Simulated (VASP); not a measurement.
# Cd2SeS (P4/mmm) in VASP: single point with PBE

Aim: the single point of Cd2SeS with PBE.

All numbers are computed with VASP 6.6.1; they aren't measurements. Logs are shortened: lines on timing, memory, paths and dates and some standing lists are left out, and cuts for length are marked.

### 1 The cell of the first run

The structure is tetragonal, space group P4/mmm (No. 123). Conventional cell: a = 3.944 Å, b = 3.944 Å, c = 5.568 Å, α = 90.00°, β = 90.00°, γ = 90.00°. Within 3.7 Å of S (site symmetry 4/mmm) lie 6 Cd at 2.78 to 2.79 Å. Within 3.7 Å of Cd (site symmetry 4/mmm) lie 2 S at 2.78 Å and 4 Se at 2.79 Å. Cd (site symmetry 4/mmm) has 2 Se at 2.78 Å and 4 S at 2.79 Å within 3.7 Å. Se (site symmetry 4/mmm) has 6 Cd at 2.78 to 2.79 Å within 3.7 Å.

### 2 Single point, PBE

File INCAR:

```
SYSTEM = Cd2SeS
  PREC = Accurate
  ENCUT = 500
  EDIFF = 1E-6
  ISMEAR = -1
  SIGMA = 0.02
  LREAL = .FALSE.
  LASPH = .TRUE.
  NELM = 120
  ALGO = Normal
  ISIF = 2
  LWAVE = .FALSE.
  LCHARG = .FALSE.
  GGA = PE
  NBANDS = 26
  GGA_COMPAT = .FALSE.
```

File KPOINTS:

```
Automatic mesh
0
G
  6 6 4
  0 0 0
```

File POSCAR:

```
Cd2SeS
1.0
    3.9439015908      0.0000000000      0.0000000000
    0.0000000000      3.9439015908      0.0000000000
    0.0000000000      0.0000000000      5.5677455842
S Cd Se
1 2 1
Direct
    0.0000000000      0.0000000000      0.0000000000
    0.0000000000      0.0000000000      0.5000000000
    0.5000000000      0.5000000000      0.0000000000
    0.5000000000      0.5000000000      0.5000000000
```

Potentials or basis: VASP PAW PBE potentials, release 64 (S, Cd, Se).

Started as:

```
cat potpaw_PBE.64/S/POTCAR potpaw_PBE.64/Cd/POTCAR potpaw_PBE.64/Se/POTCAR > POTCAR
mpirun -np 1 vasp_std > vasp.out
```

OUTCAR:

```text
SYSTEM = Cd2SeS
   PREC = Accurate
   ENCUT = 500
   EDIFF = 1E-6
   ISMEAR = -1
   LREAL = .FALSE.
   LASPH = .TRUE.
   NELM = 120
   ISIF = 2
   GGA = PE

 ion  position               nearest neighbor table
   1  0.000  0.000  0.000-   2 2.78   2 2.78   3 2.79   3 2.79   3 2.79   3 2.79
   2  0.000  0.000  0.500-   1 2.78   1 2.78   4 2.79   4 2.79   4 2.79   4 2.79
   3  0.500  0.500  0.000-   4 2.78   4 2.78   1 2.79   1 2.79   1 2.79   1 2.79
   4  0.500  0.500  0.500-   3 2.78   3 2.78   2 2.79   2 2.79   2 2.79   2 2.79

  LATTYP: Found a simple tetragonal cell.
 ALAT       =     3.9439015908
 C/A-ratio  =     1.4117354239

  Lattice vectors:

 A1 = (   3.9439015908,   0.0000000000,   0.0000000000)
 A2 = (   0.0000000000,   3.9439015908,   0.0000000000)
 A3 = (   0.0000000000,   0.0000000000,   5.5677455842)

Analysis of symmetry for initial positions (statically):
=====================================================================
 Subroutine PRICEL returns:
 Original cell was already a primitive cell.

 Routine SETGRP: Setting up the symmetry group for a
 simple tetragonal supercell.

 Subroutine GETGRP returns: Found 16 space group operations
 (whereof 16 operations were pure point group operations)
 out of a pool of 16 trial point group operations.

The static configuration has the point symmetry D_4h.

Analysis of symmetry for dynamics (positions and initial velocities):
=====================================================================
 Subroutine PRICEL returns:
 Original cell was already a primitive cell.

 Routine SETGRP: Setting up the symmetry group for a
 simple tetragonal supercell.

 Subroutine GETGRP returns: Found 16 space group operations
 (whereof 16 operations were pure point group operations)
 out of a pool of 16 trial point group operations.

The dynamic configuration has the point symmetry D_4h.

 Subroutine INISYM returns: Found 16 space group operations
 (whereof 16 operations are pure point group operations),
 and found     1 'primitive' translations

----------------------------------------------------------------------------------------

                                     Primitive cell

  volume of cell :      86.6027

  direct lattice vectors                    reciprocal lattice vectors
     3.943901591  0.000000000  0.000000000     0.253556022  0.000000000  0.000000000
     0.000000000  3.943901591  0.000000000     0.000000000  0.253556022  0.000000000
     0.000000000  0.000000000  5.567745584     0.000000000  0.000000000  0.179605908

  length of vectors
     3.943901591  3.943901591  5.567745584     0.253556022  0.253556022  0.179605908

  position of ions in fractional coordinates (direct lattice)
     0.000000000  0.000000000  0.000000000
     0.000000000  0.000000000  0.500000000
     0.500000000  0.500000000  0.000000000
     0.500000000  0.500000000  0.500000000

  ion indices of the primitive-cell ions
   primitive index   ion index
                 1           1
                 2           2
                 3           3
                 4           4

----------------------------------------------------------------------------------------

 KPOINTS: Automatic mesh

Automatic generation of k-mesh.
 Grid dimensions read from file:
 generate k-points for:    6    6    4

 Generating k-lattice:

  Cartesian coordinates                     Fractional coordinates (reciprocal lattice)
     0.042259337  0.000000000  0.000000000     0.166666667  0.000000000  0.000000000
     0.000000000  0.042259337  0.000000000     0.000000000  0.166666667  0.000000000
     0.000000000  0.000000000  0.044901477     0.000000000  0.000000000  0.250000000

  Length of vectors
     0.042259337  0.042259337  0.044901477

  Shift w.r.t. Gamma in fractional coordinates (k-lattice)
     0.000000000  0.000000000  0.000000000

 Subroutine IBZKPT returns following result:
 ===========================================

 Found     30 irreducible k-points:

 Following reciprocal coordinates:
            Coordinates               Weight
  0.000000  0.000000  0.000000      1.000000
  0.166667  0.000000  0.000000      4.000000
  0.333333  0.000000  0.000000      4.000000
  0.500000  0.000000  0.000000      2.000000
  0.166667  0.166667  0.000000      4.000000
  0.333333  0.166667  0.000000      8.000000
[... 16 lines left out ...]
  0.333333  0.000000  0.500000      4.000000
  0.500000  0.000000  0.500000      2.000000
 [... further k-points ...]
   k-points           NKPTS =     30   k-points in BZ     NKDIM =     30   number of bands    NBANDS=     26
   number of dos      NEDOS =    301   number of ions     NIONS =      4
   total plane-waves  NPLWV =  37800
   dimension x,y,z NGX =    30 NGY =   30 NGZ =   42
   dimension x,y,z NGXF=    60 NGYF=   60 NGZF=   84
   ions per type =               1   2   1
   NGX,Y,Z   is equivalent  to a cutoff of  12.65, 12.65, 12.54 a.u.
   NGXF,Y,Z  is equivalent  to a cutoff of  25.29, 25.29, 25.08 a.u.
 SYSTEM =  Cd2SeS
   PREC   = accura    normal or accurate (medium, high low for compatibility)
   ISTART =      0    job   : 0-new  1-cont  2-samecut
   ICHARG =      2    charge: 1-file 2-atom 10-const
   ISPIN  =      1    spin polarized calculation?
   LNONCOLLINEAR =      F non collinear calculations
   LSORBIT =      F    spin-orbit coupling
   LASPH  =      T    aspherical Exc in radial PAW
   ENCUT  =  500.0 eV  36.75 Ry    6.06 a.u.   7.19  7.19 10.15*2*pi/ulx,y,z
   NELM   =    120;   NELMIN=  2; NELMDL= -5     # of ELM steps
   EDIFF  = 0.1E-05   stopping-criterion for ELM
   LREAL  =      F    real-space projection
   EDIFFG = 0.1E-04   stopping-criterion for IOM
   NSW    =      0    number of steps for IOM
   IBRION =     -1    ionic relax: 0-MD 1-quasi-New 2-CG
   NFREE  =      0    steps in history (QN), initial steepest desc. (CG)
   ISIF   =      2    stress and relaxation
   ISYM   =      2    0-nonsym 1-usesym 2-fastsym
   POTIM  = 0.5000    time-step for ionic-motion
   TEBEG  =    0.0;   TEEND  =   0.0 temperature during run
   PSTRESS=    0.0 pullay stress
   NELECT =      36.0000    total number of electrons
   NUPDOWN=      -1.0000    fix difference up-down
   EMIN   =  10.00;   EMAX   =-10.00  energy-range for DOS
   EFERMI =   0.00;   METHOD = LEGACY
   ISMEAR =    -1;   SIGMA  =   0.02  broadening in eV -4-tet -1-fermi 0-gaus
   EFERMI_NEDOS =   21; number of points for ismear=-14 and -15
   IALGO  =     38    algorithm
   IMIX   =      4    mixing-type and parameters
     AMIX     =   0.40;   BMIX     =  1.00
     AMIX_MAG =   1.60;   BMIX_MAG =  1.00
  volume/ion in A,a.u.               =      21.65       146.11
  Fermi-wavevector in a.u.,A,eV,Ry     =   1.221795  2.308859 20.310560  1.492784
  Thomas-Fermi vector in A             =   2.356965
   LORBIT       =      0    0 simple, 1 ext, 2 COOP (PROOUT), +10 PAW based schemes
   GGA     = PE    functional components
   LHFCALC =     F    Hartree Fock is set to
   AEXX    =    0.0000 exact exchange contribution
   IVDW    =     0    specifies the selected vdW correction
   LEPSILON=     F    determine dielectric tensor
   LRPA    =     F    only Hartree local field effects (RPA)
 non-spin polarized calculation
  energy-cutoff  :      500.00
  volume of cell :       86.60
 maximum number of plane-waves:      2232
 NGX is ok and might be reduce to    30
   NGX = 15   NGY = 15   NGZ = 21

 number of electron      36.0000023 magnetization

 Free energy of the ion-electron system (eV)
  ---------------------------------------------------
  ext. energy  EPLUGINS =         0.00000000
  ---------------------------------------------------
  free energy    TOTEN  =       -11.00174492 eV

  energy without entropy =      -11.00072683  energy(sigma->0) =      -11.00123587

 E-fermi :   2.8085     XC(G=0): -10.2867

 val. band max:        2.7816259519   @ k =   0.5000   0.0000   0.5000
 cond. band min:       2.8610194921   @ k =   0.5000   0.0000   0.5000
 fundamental gap:      0.0793935402
 Fermi energy:         2.8084806278

 k-point     1 :       0.0000    0.0000    0.0000
  band No.  band energies     occupation
      1     -10.3336      2.00000
      2      -9.2256      2.00000
      3      -5.2438      2.00000
      4      -5.1348      2.00000
      5      -5.0664      2.00000
      6      -5.0664      2.00000
[... 18 lines left out ...]
     25      12.5589      0.00000
     26      13.3670      0.00000

 k-point     2 :       0.1667    0.0000    0.0000
  band No.  band energies     occupation
      1     -10.1923      2.00000
      2      -9.1570      2.00000
      3      -5.2241      2.00000
      4      -5.2081      2.00000
      5      -5.0843      2.00000
      6      -5.0826      2.00000
[... 18 lines left out ...]
     25      11.8874      0.00000
     26      12.0167      0.00000

 k-point     3 :       0.3333    0.0000    0.0000
  band No.  band energies     occupation
      1      -9.8539      2.00000
      2      -9.0347      2.00000
      3      -5.3473      2.00000
      4      -5.2607      2.00000
      5      -5.1145      2.00000
      6      -5.1022      2.00000
[... 18 lines left out ...]
     25      10.3727      0.00000
     26      10.8938      0.00000

 k-point     4 :       0.5000    0.0000    0.0000
  band No.  band energies     occupation
      1      -9.6345      2.00000
      2      -8.9988      2.00000
      3      -5.4133      2.00000
      4      -5.3281      2.00000
      5      -5.1573      2.00000
      6      -5.1299      2.00000
[... 18 lines left out ...]
     25       9.6341      0.00000
     26      10.2320      0.00000
[... 496 lines left out ...]
      1      -9.9061      2.00000
      2      -9.2320      2.00000
      3      -5.2537      2.00000
      4      -5.2235      2.00000
      5      -5.2201      2.00000
      6      -5.2005      2.00000
[... 18 lines left out ...]
     25      10.6492      0.00000
     26      10.8009      0.00000

 k-point    23 :       0.3333    0.0000    0.5000
  band No.  band energies     occupation
      1      -9.6302      2.00000
      2      -8.9783      2.00000
      3      -5.3825      2.00000
      4      -5.3272      2.00000
      5      -5.3132      2.00000
      6      -5.2276      2.00000
[... 18 lines left out ...]
     25       9.9028      0.00000
     26       9.9705      0.00000

 k-point    24 :       0.5000    0.0000    0.5000
  band No.  band energies     occupation
      1      -9.4714      2.00000
      2      -8.8332      2.00000
      3      -5.4528      2.00000
      4      -5.4005      2.00000
      5      -5.3586      2.00000
      6      -5.2573      2.00000
[... 18 lines left out ...]
     25       9.1874      0.00000
     26       9.3643      0.00000

 [... further k-points ...]

------------------------ aborting loop because EDIFF is reached ----------------------------------------

  FORCE on cell =-STRESS in cart. coord.  units (eV):
  Direction    XX          YY          ZZ          XY          YZ          ZX
  --------------------------------------------------------------------------------------
  -------------------------------------------------------------------------------------
  Total        1.1173559      1.1173559      1.1984454      0.0000000      0.0000000      0.0000000
  in kB       20.6714326     20.6714326     22.1716144      0.0000000      0.0000000      0.0000000
  external PRESSURE =      21.1714932 kB  Pullay stress =       0.0000000 kB

 VOLUME and BASIS-vectors are now :
 -----------------------------------------------------------------------------
  energy-cutoff  :      500.00
  volume of cell :       86.60
      direct lattice vectors                 reciprocal lattice vectors
     3.943901591  0.000000000  0.000000000     0.253556022  0.000000000  0.000000000
     0.000000000  3.943901591  0.000000000     0.000000000  0.253556022  0.000000000
     0.000000000  0.000000000  5.567745584     0.000000000  0.000000000  0.179605908

 POSITION                                       TOTAL-FORCE (eV/Angst)
 -----------------------------------------------------------------------------------
      0.00000      0.00000      0.00000         0.000000      0.000000      0.000000
      0.00000      0.00000      2.78387         0.000000      0.000000      0.000000
      1.97195      1.97195      0.00000         0.000000      0.000000      0.000000
      1.97195      1.97195      2.78387         0.000000      0.000000      0.000000
 -----------------------------------------------------------------------------------
    total drift:                                0.000000      0.000000      0.000000

  FREE ENERGIE OF THE ION-ELECTRON SYSTEM (eV)
  ---------------------------------------------------
  free  energy   TOTEN  =       -11.0017449179 eV

  energy  without entropy=      -11.0007268291  energy(sigma->0) =      -11.00123587
```

Run time: 58 s. Hardware: 1 thread of Intel Xeon (Emerald Rapids), shared host; peak memory 0.22 GiB.

Results:

| Item | Value |
| --- | --- |
| Free energy | -11.0017 eV |
| Pressure | 2.1 GPa |
| Band gap on the k mesh | zero (bands 18 and 19 overlap by 0.35 eV) |

Stress tensor (GPa, compression positive):
```
2.07 0.00 0.00
0.00 2.07 0.00
0.00 0.00 2.22
```

Levels at points of the mesh, in eV from the Fermi level:
```
           k point  band 16  band 17  band 18  band 19  band 20  band 21
(0.00, 0.00, 0.00)    -0.77    -0.76    -0.76    -0.18     0.50     5.66
(0.50, 0.00, 0.00)    -2.38    -0.36    -0.12     3.89     4.11     4.96
(0.50, 0.50, 0.00)    -2.20    -2.20    -2.19    -0.29    -0.05     5.67
(0.00, 0.00, 0.50)    -1.47    -1.47    -1.47     2.53     2.88     6.18
(0.50, 0.00, 0.50)    -0.15    -0.03     0.05     3.12     3.27     5.45
(0.50, 0.50, 0.50)    -3.17    -3.07    -3.07     2.84     3.50     6.17
```

Caveat: semilocal functionals underestimate gaps, and a narrow one can read as zero.

The gap in the log of VASP goes by the Fermi energy; the results here count the filled bands.